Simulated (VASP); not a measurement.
# Ir4W (P6/mmm) in VASP: further runs, part 2 of 2

VASP 6.6.1.

**3. Relaxation of cell and atoms, PBE**

This run uses another cell than the first one, of 15.04 Å³/atom.

INCAR

```
  PREC = Accurate
  ENCUT = 500
  EDIFF = 1E-7
  ISMEAR = 0
  SIGMA = 0.2
  LREAL = F
  LASPH = T
  NELM = 120
  ALGO = Normal
  ISIF = 3
  LWAVE = F
  LCHARG = F
  GGA = PE
  IBRION = 2
  NSW = 36
  EDIFFG = -0.08
  GGA_COMPAT = F
  NELMIN = 4
```

KPOINTS

```
regular mesh
0
Gamma
  5 5 3
```

POSCAR

```
Ir4W
1.0
    4.0341253300      0.0000000000      0.0000000000
   -2.0170626700      3.4936550200      0.0000000000
    0.0000000000      0.0000000000      5.3353017200
Ir W
4 1
Direct
    0.5000000000      0.0000000000      0.0000000000
    0.0000000000      0.5000000000      0.0000000000
    0.5000000000      0.5000000000      0.0000000000
    0.0000000000      0.0000000000      0.0000000000
    0.0000000000      0.0000000000      0.5000000000
```

Potentials or basis: VASP PAW PBE potentials, release 64 (Ir, W_sv).

Run with:

```
$ cat potpaw_PBE.64/Ir/POTCAR potpaw_PBE.64/W_sv/POTCAR > POTCAR
$ mpirun -np 1 vasp_std > vasp.out
```

OUTCAR:

```text
PREC = Accurate
   ENCUT = 500
   EDIFF = 1E-7
   ISMEAR = 0
   LREAL = F
   LASPH = T
   NELM = 120
   ISIF = 3
   GGA = PE
   IBRION = 2
   NSW = 36
   EDIFFG = -0.08
   NELMIN = 4

 ion  position               nearest neighbor table
   1  0.500  0.000  0.000-   2 2.02   2 2.02   4 2.02   4 2.02   3 2.02   3 2.02   5 3.34   5 3.34
                             5 3.34   5 3.34
   2  0.000  0.500  0.000-   1 2.02   1 2.02   3 2.02   3 2.02   4 2.02   4 2.02   5 3.34   5 3.34
                             5 3.34   5 3.34
   3  0.500  0.500  0.000-   4 2.02   4 2.02   2 2.02   2 2.02   1 2.02   1 2.02   5 3.34   5 3.34
                             5 3.34   5 3.34
   4  0.000  0.000  0.000-   3 2.02   3 2.02   1 2.02   1 2.02   2 2.02   2 2.02   5 2.67   5 2.67

   5  0.000  0.000  0.500-   4 2.67   4 2.67   3 3.34   3 3.34   3 3.34   3 3.34   1 3.34   1 3.34
                             1 3.34   1 3.34   2 3.34   2 3.34   2 3.34   2 3.34

  LATTYP: Found a hexagonal cell.
 ALAT       =     4.0341253300
[... 180 lines left out ...]
 cond. band min:      10.8985558901   @ k =   0.2000   0.2000   0.0000
 fundamental gap:      0.1991600835
 Fermi energy:        10.7937660133
[... 1452 lines left out ...]
     29       4.3049      0.24284
     30       4.6673      0.00019

[... ionic steps 4 to 10 ...]

--------------------------------------- Ionic step       11  -------------------------------------------

 number of electron      49.9999982 magnetization

------------------------ aborting loop because EDIFF is reached ----------------------------------------
[... 73 lines left out ...]
--------------------------------------- Ionic step       13  -------------------------------------------

 number of electron      49.9999990 magnetization

 Free energy of the ion-electron system (eV)
  ---------------------------------------------------
  ext. energy  EPLUGINS =         0.00000000
  ---------------------------------------------------
  free energy    TOTEN  =       -40.33444938 eV

  energy without entropy =      -40.10919512  energy(sigma->0) =      -40.22182225

 E-fermi :   5.4034     XC(G=0): -11.1058

 val. band max:        5.3842577924   @ k =   0.2000  -0.0000   0.0000
 cond. band min:       5.4485054060   @ k =   0.4000   0.2000   0.0000
 fundamental gap:      0.0642476136
 Fermi energy:         5.4033591578
[... 360 lines left out ...]
  FREE ENERGIE OF THE ION-ELECTRON SYSTEM (eV)
  ---------------------------------------------------
  free  energy   TOTEN  =       -40.3344493802 eV

  energy  without entropy=      -40.1091951224  energy(sigma->0) =      -40.22182225

 reached required accuracy - stopping structural energy minimisation
```

OSZICAR:

```text
N       E                     dE             d eps       ncg     rms          rms(c)
DAV:   1     0.679216542742E+03    0.67922E+03   -0.25027E+04   656   0.172E+03
DAV:   2     0.447863452031E+02   -0.63443E+03   -0.61260E+03   612   0.556E+02
DAV:   3     0.591891698101E+01   -0.38867E+02   -0.37482E+02   758   0.150E+02
[... 316 lines left out ...]
DAV:   6    -0.403344568350E+02    0.14007E-04   -0.28691E-04   752   0.136E-01    0.447E-02
DAV:   7    -0.403344497111E+02    0.71239E-05   -0.63499E-05   786   0.497E-02    0.102E-02
DAV:   8    -0.403344489979E+02    0.71317E-06   -0.96360E-06   784   0.206E-02    0.819E-03
DAV:   9    -0.403344493357E+02   -0.33785E-06   -0.96592E-07   758   0.623E-03    0.164E-03
DAV:  10    -0.403344493802E+02   -0.44508E-07   -0.72591E-08   354   0.209E-03
  13 F= -.40334449E+02 E0= -.40221822E+02  d E =-.521939E-03
```

Run time: 9.8 min. Hardware: 1 thread of Intel Xeon (Emerald Rapids), shared host; peak memory 0.21 GiB.

What came out:

```yaml
Free_energy: -40.3344 eV
Relaxed_volume: 21.78 Å³/atom
Relaxed_cell: a = 5.207 Å, b = 5.207 Å, c = 4.637 Å, α = 90.00°, β = 90.00°, γ = 120.00°
Space_group_after_relaxing_to_0.1_Å: P6/mmm (No. 191)
Pressure_after_relaxing: -0.2 GPa
Band_gap_on_the_k_mesh: zero (bands 25 and 26 overlap by 1.06 eV)
```

Final structure:
```xyz
5
Lattice="5.2074 0.0000 0.0000 -2.6037 4.5098 0.0000 0.0000 0.0000 4.6365" Properties=species:S:1:pos:R:3 pbc="T T T"
Ir    0.0000    4.5098    0.0000
Ir   -1.3019    2.2549    0.0000
Ir    1.3019    2.2549    4.6365
Ir    5.2074    0.0000    0.0000
W     0.0000    0.0000    2.3183
```

Levels at points of the mesh, in eV from the Fermi level:
| k point | band 22 | band 23 | band 24 | band 25 | band 26 | band 27 | band 28 | band 29 |
| --- | --- | --- | --- | --- | --- | --- | --- | --- |
| (0.00, 0.00, 0.00) | 0.42 | 0.71 | 0.71 | 0.91 | 0.91 | 1.13 | 1.57 | 2.08 |

Caveat: the k points lie up to 0.45 Å⁻¹ apart in the final cell, too coarse for converged energies and pressures of a metal; the volume moved by over 15 % at a fixed basis, so the end points are rough; the highest band is partly filled, so the run has too few bands; spin-orbit coupling is left out, which moves the levels of the heavy elements.

**4. Single point, PBE**

This run uses another cell than the first one, of 17.15 Å³/atom.

INCAR

```
SYSTEM = Ir4W
PREC     = Accurate       ! precision mode
ENCUT    = 500            ! plane-wave cutoff, eV
EDIFF    = 1E-6           ! SCF threshold, eV
ISMEAR   = 0              ! smearing method
SIGMA    = 0.2            ! smearing width, eV
LREAL    = .FALSE.        ! projectors in reciprocal space
LASPH    = .TRUE.         ! aspherical terms in the spheres
NELM     = 120            ! most SCF steps
ALGO     = Normal         ! electronic algorithm
ISIF     = 2              ! what is computed and relaxed
LWAVE    = .FALSE.        ! write WAVECAR
LCHARG   = .TRUE.         ! write CHGCAR
GGA      = PE             ! functional
LELF     = .TRUE.         ! ELF
LVHAR    = .TRUE.       
NBANDS   = 33             ! bands
GGA_COMPAT= .FALSE.
```

KPOINTS

```
regular mesh
0
G
  4 4 4
  0 0 0
```

POSCAR

```
Ir4W
1.0
    4.3203686246     -0.0000000028      0.0000000000
   -2.1601843098      3.7415489840      0.0000000000
    0.0000000000      0.0000000000      5.3035276480
Ir W
4 1
Direct
    0.3333333333      0.6666666667      0.7372235835
    0.3333333333      0.6666666667      0.2627764165
    0.6666666667      0.3333333333      0.2627764165
    0.6666666667      0.3333333333      0.7372235835
    0.0000000000      0.0000000000      0.0000000000
```

Potentials or basis: VASP PAW PBE potentials, release 64 (Ir, W_sv).

Run with:

```
$ cat potpaw_PBE.64/Ir/POTCAR potpaw_PBE.64/W_sv/POTCAR > POTCAR
$ mpirun -np 1 vasp_std > vasp.out
```

OUTCAR:

```text
SYSTEM = Ir4W
   PREC = Accurate
   ENCUT = 500
   EDIFF = 1E-6
   ISMEAR = 0
   LREAL = .FALSE.
   LASPH = .TRUE.
   NELM = 120
   ISIF = 2
   GGA = PE

 ion  position               nearest neighbor table
   1  0.333  0.667  0.737-   4 2.49   4 2.49   4 2.49   2 2.52   2 2.79   5 2.86   5 2.86   5 2.86

   2  0.333  0.667  0.263-   3 2.49   3 2.49   3 2.49   1 2.52   1 2.79   5 2.86   5 2.86   5 2.86

   3  0.667  0.333  0.263-   2 2.49   2 2.49   2 2.49   4 2.52   4 2.79   5 2.86   5 2.86   5 2.86

   4  0.667  0.333  0.737-   1 2.49   1 2.49   1 2.49   3 2.52   3 2.79   5 2.86   5 2.86   5 2.86

   5  0.000  0.000  0.000-   1 2.86   2 2.86   3 2.86   4 2.86   1 2.86   2 2.86   3 2.86   4 2.86
                             3 2.86   4 2.86   1 2.86   2 2.86

  LATTYP: Found a hexagonal cell.
 ALAT       =     4.3203686246
 C/A-ratio  =     1.2275636893

  Lattice vectors:

 A1 = (   4.3203686246,  -0.0000000028,   0.0000000000)
 A2 = (  -2.1601843098,   3.7415489840,   0.0000000000)
 A3 = (   0.0000000000,   0.0000000000,   5.3035276480)

Analysis of symmetry for initial positions (statically):
=====================================================================
 Subroutine PRICEL returns:
 Original cell was already a primitive cell.

 Routine SETGRP: Setting up the symmetry group for a
 hexagonal supercell.

 Subroutine GETGRP returns: Found 24 space group operations
 (whereof 24 operations were pure point group operations)
 out of a pool of 24 trial point group operations.

The static configuration has the point symmetry D_6h.

Analysis of symmetry for dynamics (positions and initial velocities):
=====================================================================
 Subroutine PRICEL returns:
 Original cell was already a primitive cell.

 Routine SETGRP: Setting up the symmetry group for a
 hexagonal supercell.

 Subroutine GETGRP returns: Found 24 space group operations
 (whereof 24 operations were pure point group operations)
 out of a pool of 24 trial point group operations.

The dynamic configuration has the point symmetry D_6h.

 Subroutine INISYM returns: Found 24 space group operations
 (whereof 24 operations are pure point group operations),
 and found     1 'primitive' translations

----------------------------------------------------------------------------------------

                                     Primitive cell

  volume of cell :      85.7308

  direct lattice vectors                    reciprocal lattice vectors
     4.320368625 -0.000000003  0.000000000     0.231461731  0.133634492  0.000000000
    -2.160184310  3.741548984  0.000000000     0.000000000  0.267268985  0.000000000
     0.000000000  0.000000000  5.303527648     0.000000000  0.000000000  0.188553745

  length of vectors
     4.320368625  4.320368625  5.303527648     0.267268985  0.267268985  0.188553745

  position of ions in fractional coordinates (direct lattice)
     0.333333333  0.666666667  0.737223583
     0.333333333  0.666666667  0.262776417
     0.666666667  0.333333333  0.262776417
     0.666666667  0.333333333  0.737223583
     0.000000000  0.000000000  0.000000000

  ion indices of the primitive-cell ions
   primitive index   ion index
                 1           1
[... 34 lines left out ...]
  0.250000 -0.000000  0.000000      6.000000
  0.500000 -0.000000  0.000000      3.000000
  0.250000  0.250000  0.000000      6.000000
  0.000000  0.000000  0.250000      2.000000
  0.250000 -0.000000  0.250000     12.000000
  0.500000 -0.000000  0.250000      6.000000
  0.250000  0.250000  0.250000     12.000000
  0.000000  0.000000  0.500000      1.000000
  0.250000 -0.000000  0.500000      6.000000
  0.500000 -0.000000  0.500000      3.000000
  0.250000  0.250000  0.500000      6.000000
   k-points           NKPTS =     12   k-points in BZ     NKDIM =     12   number of bands    NBANDS=     33
   number of dos      NEDOS =    301   number of ions     NIONS =      5
   total plane-waves  NPLWV =  40960
   dimension x,y,z NGX =    32 NGY =   32 NGZ =   40
   dimension x,y,z NGXF=    64 NGYF=   64 NGZF=   80
   ions per type =               4   1
   NGX,Y,Z   is equivalent  to a cutoff of  12.31, 12.31, 12.54 a.u.
   NGXF,Y,Z  is equivalent  to a cutoff of  24.63, 24.63, 25.08 a.u.
 SYSTEM =  Ir4W
   PREC   = accura    normal or accurate (medium, high low for compatibility)
   ISTART =      0    job   : 0-new  1-cont  2-samecut
   ICHARG =      2    charge: 1-file 2-atom 10-const
   ISPIN  =      1    spin polarized calculation?
   LNONCOLLINEAR =      F non collinear calculations
   LSORBIT =      F    spin-orbit coupling
   LASPH  =      T    aspherical Exc in radial PAW
   ENCUT  =  500.0 eV  36.75 Ry    6.06 a.u.   7.88  7.88  9.67*2*pi/ulx,y,z
   NELM   =    120;   NELMIN=  2; NELMDL= -5     # of ELM steps
   EDIFF  = 0.1E-05   stopping-criterion for ELM
   LREAL  =      F    real-space projection
   EDIFFG = 0.1E-04   stopping-criterion for IOM
   NSW    =      0    number of steps for IOM
   IBRION =     -1    ionic relax: 0-MD 1-quasi-New 2-CG
   NFREE  =      0    steps in history (QN), initial steepest desc. (CG)
   ISIF   =      2    stress and relaxation
   ISYM   =      2    0-nonsym 1-usesym 2-fastsym
   POTIM  = 0.5000    time-step for ionic-motion
   TEBEG  =    0.0;   TEEND  =   0.0 temperature during run
   PSTRESS=    0.0 pullay stress
   NELECT =      50.0000    total number of electrons
   NUPDOWN=      -1.0000    fix difference up-down
   EMIN   =  10.00;   EMAX   =-10.00  energy-range for DOS
   EFERMI =   0.00;   METHOD = LEGACY
   ISMEAR =     0;   SIGMA  =   0.20  broadening in eV -4-tet -1-fermi 0-gaus
   EFERMI_NEDOS =   21; number of points for ismear=-14 and -15
   IALGO  =     38    algorithm
   IMIX   =      4    mixing-type and parameters
     AMIX     =   0.40;   BMIX     =  1.00
     AMIX_MAG =   1.60;   BMIX_MAG =  1.00
  volume/ion in A,a.u.               =      17.15       115.71
  Fermi-wavevector in a.u.,A,eV,Ry     =   1.367789  2.584747 25.454419  1.870847
  Thomas-Fermi vector in A             =   2.493811
   LORBIT       =      0    0 simple, 1 ext, 2 COOP (PROOUT), +10 PAW based schemes
   GGA     = PE    functional components
   LHFCALC =     F    Hartree Fock is set to
   AEXX    =    0.0000 exact exchange contribution
   IVDW    =     0    specifies the selected vdW correction
   LEPSILON=     F    determine dielectric tensor
   LRPA    =     F    only Hartree local field effects (RPA)
 non-spin polarized calculation
 Gauss-broadening in eV      SIGMA  =   0.20
  energy-cutoff  :      500.00
  volume of cell :       85.73
 maximum number of plane-waves:      2188
 NGX is ok and might be reduce to    32
   NGX = 15   NGY = 15   NGZ = 19

 number of electron      50.0000006 magnetization

 Free energy of the ion-electron system (eV)
  ---------------------------------------------------
  ext. energy  EPLUGINS =         0.00000000
  ---------------------------------------------------
  free energy    TOTEN  =       -45.88806478 eV

  energy without entropy =      -45.77279419  energy(sigma->0) =      -45.83042949

 E-fermi :   8.2357     XC(G=0): -12.7153

 val. band max:        8.2187740687   @ k =   0.2500  -0.0000   0.0000
 cond. band min:       8.2878358962   @ k =   0.5000  -0.0000   0.2500
 fundamental gap:      0.0690618274
 Fermi energy:         8.2357019318

 k-point     1 :       0.0000    0.0000    0.0000
  band No.  band energies     occupation
      1     -66.7008      2.00000
      2     -30.9417      2.00000
      3     -30.7539      2.00000
      4     -30.7539      2.00000
      5      -1.3500      2.00000
      6       1.9732      2.00000
[... 421 lines left out ...]
     32      10.9820      0.00000
     33      11.5073      0.00000

------------------------ aborting loop because EDIFF is reached ----------------------------------------

  FORCE on cell =-STRESS in cart. coord.  units (eV):
  Direction    XX          YY          ZZ          XY          YZ          ZX
  --------------------------------------------------------------------------------------
  -------------------------------------------------------------------------------------
  Total        0.0881114      0.0881114      0.1113230      0.0000000      0.0000000     -0.0000000
  in kB        1.6466669      1.6466669      2.0804549      0.0000000      0.0000000     -0.0000000
  external PRESSURE =       1.7912629 kB  Pullay stress =       0.0000000 kB

 VOLUME and BASIS-vectors are now :
 -----------------------------------------------------------------------------
  energy-cutoff  :      500.00
  volume of cell :       85.73
      direct lattice vectors                 reciprocal lattice vectors
     4.320368625 -0.000000003  0.000000000     0.231461731  0.133634492  0.000000000
    -2.160184310  3.741548984  0.000000000     0.000000000  0.267268985  0.000000000
     0.000000000  0.000000000  5.303527648     0.000000000  0.000000000  0.188553745

 POSITION                                       TOTAL-FORCE (eV/Angst)
 -----------------------------------------------------------------------------------
      0.00000      2.49437      3.90989         0.000000     -0.000000     -0.010086
      0.00000      2.49437      1.39364        -0.000000     -0.000000      0.010086
      2.16018      1.24718      1.39364         0.000000      0.000000      0.010086
      2.16018      1.24718      3.90989        -0.000000      0.000000     -0.010086
      0.00000      0.00000      0.00000         0.000000     -0.000000      0.000000
 -----------------------------------------------------------------------------------
    total drift:                               -0.000000      0.000000     -0.000000

  FREE ENERGIE OF THE ION-ELECTRON SYSTEM (eV)
  ---------------------------------------------------
  free  energy   TOTEN  =       -45.8880647796 eV

  energy  without entropy=      -45.7727941919  energy(sigma->0) =      -45.83042949
```

Run time: 62 s. Hardware: 1 thread of Intel Xeon 8481C, shared host; peak memory 0.2 GiB.

What came out:

| Quantity | Value |
| --- | --- |
| Free energy | -45.8881 eV |
| Pressure | 0.2 GPa |
| Largest force | 0.010 eV/Å |
| Band gap on the k mesh | zero (bands 25 and 26 overlap by 0.93 eV) |

Forces on the atoms (eV/Å):
```
Ir   0.000  0.000 -0.010
Ir   0.000  0.000  0.010
Ir   0.000  0.000  0.010
Ir   0.000  0.000 -0.010
W    0.000  0.000  0.000
```

Caveat: the k points lie up to 0.42 Å⁻¹ apart, too coarse for converged energies and pressures of a metal; spin-orbit coupling is left out, which moves the levels of the heavy elements.

**5. Overview**

```tsv
task	cell	k mesh	gap on the mesh (eV)	pressure (GPa)
single point	a = 5.213, b = 5.213, c = 4.611 Å, angles 90.0, 90.0, 120.0°, 5 atoms, atomic positions A	5 × 5 × 3	none	0.4
relaxation of cell and atoms	relaxed from a = 4.034, b = 4.034, c = 5.335 Å, angles 90.0, 90.0, 120.0°, 5 atoms, atomic positions A	5 × 5 × 3	none	-0.2
single point	a = 4.320, b = 4.320, c = 5.304 Å, angles 90.0, 90.0, 120.0°, 5 atoms, atomic positions B	4 × 4 × 4	none	0.2
```

Alike in all rows: level PBE; potentials or basis VASP PAW PBE potentials, release 64 (Ir, W_sv); no spin polarisation; cutoff (eV) 500; smearing gaussian 0.2 eV.

Caveats: all runs use coarse meshes; spin-orbit coupling is left out, which moves the levels of the heavy elements; the volume moved by over 15 % at a fixed basis, so the end points are rough (at least some runs); the highest band is partly filled, so the run has too few bands (at least some runs).

Absolute energies hang on the potentials; compare differences alone.

The gap in the log of VASP goes by the Fermi energy; the results here count the filled bands.